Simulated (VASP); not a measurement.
Calculation: PBEsol GGA with spin-orbit coupling, VASP's PBE PAW potentials (set 64) (plane waves; VASP).

The input files of a VASP run:

INCAR:
```
# general
SYSTEM        = Sm
PREC          = Accurate
ENCUT         = 300   # plane-wave cut-off (eV)
LREAL         = .FALSE.
LASPH         = .TRUE.   # aspherical one-centre terms

# electronic loop
EDIFF         = 1E-6
NELM          = 100   # most electronic steps
ALGO          = Normal
LMAXMIX       = 6

# smearing
ISMEAR        = 0   # Gaussian
SIGMA         = 0.05   # width (eV)

# functional
GGA           = PS
GGA_COMPAT    = .FALSE.

# spin
MAGMOM        = 0.0 0.0 5.0 0.0 0.0 5.0
LSORBIT       = .TRUE.
LNONCOLLINEAR = .TRUE.

# ions
ISIF          = 2

# output
LWAVE         = .FALSE.
LCHARG        = .FALSE.
LORBIT        = 11   # lm-projected
```

KPOINTS:
```
Automatic mesh
0
Gamma
7 7 4
0 0 0
```

POSCAR:
```
Sm
5.8760
  0.6201497617   0.0000000000   0.0000000000
 -0.3100748809   0.5370655208   0.0000000000
  0.0000000000   0.0000000000   1.0000000000
Sm
2
Cartesian
 -0.0000003101   0.3580438595   0.2500000000
  0.3100751909   0.1790216612   0.7500000000
```

POTCAR, in this order: Sm (PBE.64 set). Program: vasp_ncl.

The run wrote:

### OUTCAR
```
 ion  position               nearest neighbor table
   1  0.333  0.667  0.250-
   2  0.667  0.333  0.750-
  LATTYP: Found a hexagonal cell.
 ALAT       =     3.6440000000
 C/A-ratio  =     1.6125137212
 Subroutine PRICEL returns:
 Original cell was already a primitive cell.
 Subroutine GETGRP returns: Found 24 space group operations
The static configuration has the point symmetry D_3d.
 The point group associated with its full space group is D_6h.
The dynamic configuration has the point symmetry D_3d.
 Subroutine GETGRP returns: Found 12 space group operations
The overall configuration has the point symmetry S_6 .
 The point group associated with its full space group is C_6h.
 Subroutine INISYM returns: Found 12 space group operations
 Subroutine IBZKPT returns following result:
 Found     27 irreducible k-points:

 Following reciprocal coordinates:
            Coordinates               Weight
  0.000000  0.000000  0.000000      1.000000
  0.142857  0.000000  0.000000      6.000000
  0.285714  0.000000  0.000000      6.000000
  0.428571 -0.000000  0.000000      6.000000
...
```

File OSZICAR:
```
...
DAV:  12    -0.302235088942E+02   -0.96339E+01   -0.97552E+01  4150   0.238E+01    0.205E+02
DAV:  13    -0.420150295933E+02   -0.11792E+02   -0.26681E+02  4962   0.122E+01    0.434E+02
DAV:  14    -0.351497952771E+02    0.68652E+01   -0.24915E+02  4504   0.130E+01    0.240E+02
DAV:  15    -0.840626614632E+02   -0.48913E+02   -0.71129E+02  5054   0.993E+00    0.261E+02
DAV:  16    -0.214234234098E+02    0.62639E+02   -0.69887E+01  3884   0.911E+00    0.679E+01
DAV:  17    -0.236279164338E+02   -0.22045E+01   -0.55405E+01  4352   0.608E+00    0.159E+02
DAV:  18    -0.380246935987E+02   -0.14397E+02   -0.22664E+02  4906   0.611E+00    0.163E+02
DAV:  19    -0.304870629863E+02    0.75376E+01   -0.12718E+02  5240   0.369E+00    0.484E+02
DAV:  20    -0.230461149580E+02    0.74409E+01   -0.13202E+02  5122   0.107E+01    0.188E+02
DAV:  21    -0.202931703738E+02    0.27529E+01   -0.33688E+01  5096   0.469E+00    0.262E+01
DAV:  22    -0.203476614395E+02   -0.54491E-01   -0.31193E+00  3576   0.666E+00    0.187E+01
DAV:  23    -0.372291806884E+02   -0.16882E+02   -0.13830E+02  4130   0.572E+00    0.391E+02
DAV:  24    -0.204609226980E+02    0.16768E+02   -0.18067E+02  4742   0.192E+01    0.286E+01
DAV:  25    -0.194148526349E+03   -0.17369E+03   -0.16944E+03  4890   0.397E+00    0.459E+03
DAV:  26    -0.190857347416E+02    0.17506E+03   -0.68497E+02  4410   0.659E+01    0.527E+01
DAV:  27    -0.210995219883E+02   -0.20138E+01   -0.12483E+01  4508   0.102E+01    0.102E+02
DAV:  28    -0.200249861136E+02    0.10745E+01   -0.27987E+01  4696   0.842E+00    0.202E+01
DAV:  29    -0.493431105589E+02   -0.29318E+02   -0.28152E+02  4750   0.466E+00    0.621E+02
DAV:  30    -0.254829620433E+02    0.23860E+02   -0.20894E+02  4996   0.175E+01    0.199E+02
DAV:  31    -0.252727988715E+02    0.21016E+00   -0.10729E+02  5002   0.909E+00    0.156E+02
DAV:  32    -0.202234904309E+02    0.50493E+01   -0.28542E+01  4162   0.612E+00    0.158E+01
DAV:  33    -0.362176097009E+02   -0.15994E+02   -0.15234E+02  5004   0.165E+00    0.530E+02
DAV:  34    -0.353213823560E+02    0.89623E+00   -0.26005E+02  4642   0.111E+01    0.622E+02
DAV:  35    -0.343474990090E+02    0.97388E+00   -0.25148E+02  4508   0.131E+01    0.685E+02
DAV:  36    -0.201014444685E+02    0.14246E+02   -0.86854E+01  4848   0.938E+00    0.153E+01
DAV:  37    -0.201897221027E+03   -0.18180E+03   -0.17331E+03  4264   0.369E+00    0.368E+03
DAV:  38    -0.274445824119E+02    0.17445E+03   -0.75402E+02  4526   0.590E+01    0.515E+02
DAV:  39    -0.238752801165E+02    0.35693E+01   -0.10941E+02  4144   0.184E+01    0.190E+02
DAV:  40    -0.213600423410E+02    0.25152E+01   -0.65080E+01  4048   0.152E+01    0.833E+01
DAV:  41    -0.552078511141E+02   -0.33848E+02   -0.34468E+02  4650   0.739E+00    0.102E+03
DAV:  42    -0.204933094665E+02    0.34715E+02   -0.20307E+02  4414   0.223E+01    0.772E+01
DAV:  43    -0.325291422895E+02   -0.12036E+02   -0.13283E+02  4866   0.576E+00    0.677E+02
DAV:  44    -0.325757340634E+02   -0.46592E-01   -0.24671E+02  4802   0.158E+01    0.429E+02
DAV:  45    -0.293880211165E+02    0.31877E+01   -0.20274E+02  4906   0.135E+01    0.593E+02
DAV:  46    -0.249246269013E+02    0.44634E+01   -0.15736E+02  4334   0.147E+01    0.996E+01
DAV:  47    -0.217674086666E+02    0.31572E+01   -0.37814E+01  4240   0.772E+00    0.802E+01
DAV:  48    -0.320316281893E+02   -0.10264E+02   -0.11784E+02  4288   0.538E+00    0.279E+02
DAV:  49    -0.448553859360E+02   -0.12824E+02   -0.31228E+02  4954   0.959E+00    0.480E+02
DAV:  50    -0.207033735072E+02    0.24152E+02   -0.12400E+02  4936   0.134E+01    0.140E+02
DAV:  51    -0.397654610506E+02   -0.19062E+02   -0.20125E+02  4402   0.673E+00    0.443E+02
DAV:  52    -0.573012983302E+02   -0.17536E+02   -0.52194E+02  4616   0.197E+01    0.756E+02
DAV:  53    -0.810289137422E+02   -0.23728E+02   -0.84169E+02  4682   0.240E+01    0.443E+02
DAV:  54    -0.377231283142E+02    0.43306E+02   -0.26737E+02  4352   0.150E+01    0.469E+02
DAV:  55    -0.350127416625E+02    0.27104E+01   -0.27433E+02  4874   0.153E+01    0.761E+02
DAV:  56    -0.203991213291E+02    0.14614E+02   -0.11841E+02  3970   0.156E+01    0.468E+01
DAV:  57    -0.211708707377E+02   -0.77175E+00   -0.19637E+01  4336   0.827E+00    0.873E+01
DAV:  58    -0.355293161870E+02   -0.14358E+02   -0.14995E+02  4652   0.453E+00    0.766E+02
DAV:  59    -0.267975240625E+02    0.87318E+01   -0.23443E+02  4570   0.190E+01    0.388E+02
DAV:  60    -0.327017846299E+02   -0.59043E+01   -0.18765E+02  4356   0.102E+01    0.288E+02
DAV:  61    -0.504192328044E+02   -0.17717E+02   -0.36442E+02  4898   0.872E+00    0.121E+03
DAV:  62    -0.208596536773E+02    0.29560E+02   -0.25036E+02  4362   0.251E+01    0.137E+02
DAV:  63    -0.100498171026E+03   -0.79639E+02   -0.78543E+02  4112   0.918E+00    0.125E+03
DAV:  64    -0.301934690742E+02    0.70305E+02   -0.47769E+02  4392   0.414E+01    0.400E+02
DAV:  65    -0.378826659711E+02   -0.76892E+01   -0.23833E+02  4226   0.145E+01    0.698E+02
DAV:  66    -0.231056435282E+02    0.14777E+02   -0.23981E+02  4236   0.254E+01    0.108E+02
DAV:  67    -0.853044346216E+02   -0.62199E+02   -0.65943E+02  4824   0.713E+00    0.128E+03
DAV:  68    -0.370727413731E+02    0.48232E+02   -0.48764E+02  4490   0.355E+01    0.623E+02
DAV:  69    -0.202219694121E+02    0.16851E+02   -0.13514E+02  4238   0.187E+01    0.295E+01
DAV:  70    -0.214391736809E+02   -0.12172E+01   -0.12780E+01  3978   0.926E+00    0.326E+01
DAV:  71    -0.214537228762E+02   -0.14549E-01   -0.19429E+01  4274   0.828E+00    0.354E+01
DAV:  72    -0.297886245205E+02   -0.83349E+01   -0.10249E+02  4820   0.376E+00    0.601E+02
DAV:  73    -0.217677457169E+02    0.80209E+01   -0.13594E+02  4956   0.135E+01    0.144E+02
DAV:  74    -0.271700833771E+02   -0.54023E+01   -0.76242E+01  4222   0.455E+00    0.219E+02
DAV:  75    -0.227993075930E+02    0.43708E+01   -0.83608E+01  5054   0.731E+00    0.147E+02
DAV:  76    -0.884998854008E+02   -0.65701E+02   -0.68717E+02  4828   0.493E+00    0.261E+03
DAV:  77    -0.277875572583E+02    0.60712E+02   -0.47561E+02  4434   0.386E+01    0.950E+02
DAV:  78    -0.200914052455E+02    0.76962E+01   -0.17895E+02  4296   0.236E+01    0.418E+01
DAV:  79    -0.103624481770E+03   -0.83533E+02   -0.82024E+02  4614   0.621E+00    0.246E+03
DAV:  80    -0.204919584288E+02    0.83133E+02   -0.45322E+02  4486   0.434E+01    0.169E+02
DAV:  81    -0.461784073411E+02   -0.25686E+02   -0.26123E+02  4532   0.108E+01    0.660E+02
DAV:  82    -0.239700823751E+02    0.22208E+02   -0.26648E+02  4400   0.271E+01    0.192E+02
DAV:  83    -0.202837586520E+02    0.36863E+01   -0.42870E+01  4050   0.122E+01    0.349E+01
DAV:  84    -0.207281734121E+02   -0.44441E+00   -0.82805E+00  4220   0.872E+00    0.318E+01
DAV:  85    -0.561820373542E+02   -0.35454E+02   -0.36522E+02  4736   0.489E+00    0.665E+02
DAV:  86    -0.197843087333E+02    0.36398E+02   -0.17886E+02  4338   0.192E+01    0.265E+01
DAV:  87    -0.331047544929E+02   -0.13320E+02   -0.12430E+02  4530   0.467E+00    0.222E+02
DAV:  88    -0.212005391489E+02    0.11904E+02   -0.80861E+01  4990   0.768E+00    0.318E+01
DAV:  89    -0.383516177433E+02   -0.17151E+02   -0.17162E+02  4276   0.248E+00    0.391E+02
DAV:  90    -0.291974937232E+02    0.91541E+01   -0.18266E+02  4842   0.104E+01    0.330E+02
DAV:  91    -0.201234144096E+02    0.90741E+01   -0.70133E+01  4478   0.897E+00    0.222E+01
DAV:  92    -0.174929657809E+03   -0.15481E+03   -0.14819E+03  4554   0.239E+00    0.313E+03
DAV:  93    -0.371276551260E+02    0.13780E+03   -0.81292E+02  4342   0.617E+01    0.168E+03
DAV:  94    -0.197996209506E+02    0.17328E+02   -0.29482E+02  4186   0.380E+01    0.755E+01
DAV:  95    -0.199645755473E+02   -0.16495E+00   -0.23329E+01  4160   0.172E+01    0.328E+01
DAV:  96    -0.236648606230E+02   -0.37003E+01   -0.34134E+01  4332   0.105E+01    0.130E+02
DAV:  97    -0.253072692952E+02   -0.16424E+01   -0.10130E+02  4984   0.944E+00    0.403E+02
DAV:  98    -0.268968262558E+02   -0.15896E+01   -0.13920E+02  4864   0.105E+01    0.617E+02
DAV:  99    -0.649628098241E+02   -0.38066E+02   -0.53510E+02  4588   0.113E+01    0.753E+02
DAV: 100    -0.453581866081E+02    0.19605E+02   -0.39741E+02  4808   0.171E+01
   1 F= -.45358187E+02 E0= -.45341847E+02  d E =-.326787E-01  mag=     0.0000     0.0000    12.9483
```

### OUTCAR
```
------------------------ aborting loop EDIFF was not reached (unconverged)  ----------------------------
  FORCE on cell =-STRESS in cart. coord.  units (eV):
  Direction    XX          YY          ZZ          XY          YZ          ZX
  --------------------------------------------------------------------------------------
  Total       42.0157743     42.0157857     35.4772709      0.0025942      0.0000000      0.0000000
  in kB      996.2165202    996.2167908    841.1851024      0.0615088      0.0000000      0.0000000
  external PRESSURE =     944.5394711 kB  Pullay stress =       0.0000000 kB
  volume of cell :       67.57
      direct lattice vectors                 reciprocal lattice vectors
     3.644000000  0.000000000  0.000000000     0.274423710  0.158438581  0.000000000
    -1.822000000  3.155797000  0.000000000     0.000000000  0.316877163  0.000000000
     0.000000000  0.000000000  5.876000000     0.000000000  0.000000000  0.170183799
 POSITION                                       TOTAL-FORCE (eV/Angst)
 -----------------------------------------------------------------------------------
     -0.00000      2.10387      1.46900         0.000000      0.000000     -0.000000
      1.82200      1.05193      4.40700        -0.000000      0.000000      0.000000
 -----------------------------------------------------------------------------------
    total drift:                                0.000000      0.000000      0.000000
  FREE ENERGIE OF THE ION-ELECTRON SYSTEM (eV)
  ---------------------------------------------------
  free  energy   TOTEN  =       -45.3581866081 eV

  energy  without entropy=      -45.3255079383  energy(sigma->0) =      -45.34184727

 total charge

# of ion       s       p       d       f       tot
--------------------------------------------------
    1        2.088   5.723   0.495   5.439  13.745
    2        2.088   5.723   0.495   5.439  13.745
--------------------------------------------------
tot          4.176  11.447   0.991  10.878  27.491

 magnetization (x)

# of ion       s       p       d       f       tot
--------------------------------------------------
    1        0.000   0.000   0.000   0.000   0.000
    2        0.000   0.000   0.000  -0.000   0.000
--------------------------------------------------
tot          0.000   0.000   0.000  -0.000   0.000

 magnetization (y)

# of ion       s       p       d       f       tot
--------------------------------------------------
    1        0.000  -0.000   0.000   0.000  -0.000
    2        0.000   0.000   0.000   0.000   0.000
--------------------------------------------------
tot          0.000   0.000   0.000   0.000   0.000

 magnetization (z)

# of ion       s       p       d       f       tot
--------------------------------------------------
    1       -0.002  -0.000   0.257   5.294   5.549
    2       -0.002  -0.000   0.257   5.294   5.549
--------------------------------------------------
tot         -0.003  -0.000   0.514  10.587  11.098

 Ion:    1  E_soc:     -1.2543526

 Ion:    2  E_soc:     -1.2543526
```
(Selected blocks of OUTCAR.)

**stdout**
```
...
 WARNING: Sub-Space-Matrix is not hermitian in DAV            2
 -1.198971268393406E-005
DAV:  97    -0.253072692952E+02   -0.16424E+01   -0.10130E+02  4984   0.944E+00    0.403E+02
 WARNING: Sub-Space-Matrix is not hermitian in DAV            2
  2.267325406138556E-005
 WARNING: Sub-Space-Matrix is not hermitian in DAV            1
  1.651776909187704E-005
DAV:  98    -0.268968262558E+02   -0.15896E+01   -0.13920E+02  4864   0.105E+01    0.617E+02
 WARNING: Sub-Space-Matrix is not hermitian in DAV            2
  2.259827861119478E-005
 WARNING: Sub-Space-Matrix is not hermitian in DAV            1
  1.651347074648521E-005
DAV:  99    -0.649628098241E+02   -0.38066E+02   -0.53510E+02  4588   0.113E+01    0.753E+02
 WARNING: Sub-Space-Matrix is not hermitian in DAV            2
  2.235836203656971E-005
 WARNING: Sub-Space-Matrix is not hermitian in DAV            1
  1.110187579372675E-005
 WARNING: Sub-Space-Matrix is not hermitian in DAV            2
  1.650705904380001E-005
DAV: 100    -0.453581866081E+02    0.19605E+02   -0.39741E+02  4808   0.171E+01

 -----------------------------------------------------------------------------
|                                                                             |
|           W    W    AA    RRRRR   N    N  II  N    N   GGGG   !!!           |
|           W    W   A  A   R    R  NN   N  II  NN   N  G    G  !!!           |
|           W    W  A    A  R    R  N N  N  II  N N  N  G       !!!           |
|           W WW W  AAAAAA  RRRRR   N  N N  II  N  N N  G  GGG   !            |
|           WW  WW  A    A  R   R   N   NN  II  N   NN  G    G                |
|           W    W  A    A  R    R  N    N  II  N    N   GGGG   !!!           |
|                                                                             |
|     The electronic self-consistency was not achieved in the given           |
|     number of steps (NELM). The forces and other quantities evaluated       |
|     might not be reliable so examine the results carefully. If you find     |
|     spurious results, we suggest increasing NELM, if you were close to      |
|     convergence or switching to a different ALGO or adjusting the           |
|     density mixing parameters otherwise.                                    |
|                                                                             |
 -----------------------------------------------------------------------------

   1 F= -.45358187E+02 E0= -.45341847E+02  d E =-.326787E-01  mag=     0.0000     0.0000    12.9483
```

Convergence was not reached. The energy still jumped by tens of eV between the last steps, so the printed energy, moments and stress are not results, and the huge pressure says nothing about Sm.

The structure is hexagonal close-packed, not the rhombohedral form that Sm takes at room conditions, and the moments were started ferromagnetic. It comes from a measured Sm entry of the Crystallography Open Database, whose conditions weren't checked. The cell was not relaxed at this level. The run is one of a series of settings (GGA_COMPAT = .FALSE., ISPIN removed, LNONCOLLINEAR = .TRUE., LSORBIT = .TRUE., MAGMOM = 0.0 0.0 5.0 0.0 0.0 5.0, program vasp_ncl against the base run), some of them coarse on purpose.
